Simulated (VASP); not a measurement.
```
CELL_PARAMETERS angstrom
      0.00000     1.77205     1.77205
      1.77205     0.00000     1.77205
      1.77205     1.77205     0.00000
ATOMIC_POSITIONS crystal
  Co 0.00000 0.00000 0.00000
```
Starting moments (μB, in the order of the record's atoms Co): 3.0.

Method: PBE GGA with D3 dispersion (Becke-Johnson damping), VASP's PBE PAW potentials (set 64) (plane waves; VASP). Settings: 400 eV cut-off, 16×16×16 Γ-centred mesh, first-order Methfessel-Paxton smearing of 0.10 eV, potentials Co.

Energy and stress use the plane-wave basis of the starting cell.

Question: The ions, cell shape and volume are relaxed. Predict the relaxed structure.

Answer: 
```
CELL_PARAMETERS angstrom
      0.00000     1.73860     1.73860
      1.73860     0.00000     1.73860
      1.73860     1.73860     0.00000
ATOMIC_POSITIONS crystal
  Co 0.00000 0.00000 0.00000
```
Space group Fm-3m (225), at a tolerance of 0.03 Å. The cell ends with 1.59 μB, on the sites 1.60 μB.

Question: How do energy and volume change from the first to the last step?

Answer: The energy (σ→0) changes by -24.5 meV/atom and the volume by -5.6 %, in 3 ionic steps.

The structure comes from a measured Co entry (Fm-3m) of the Crystallography Open Database, whose conditions weren't checked. This run relaxes it. Symmetry was kept, so distortions that lower it aren't found.
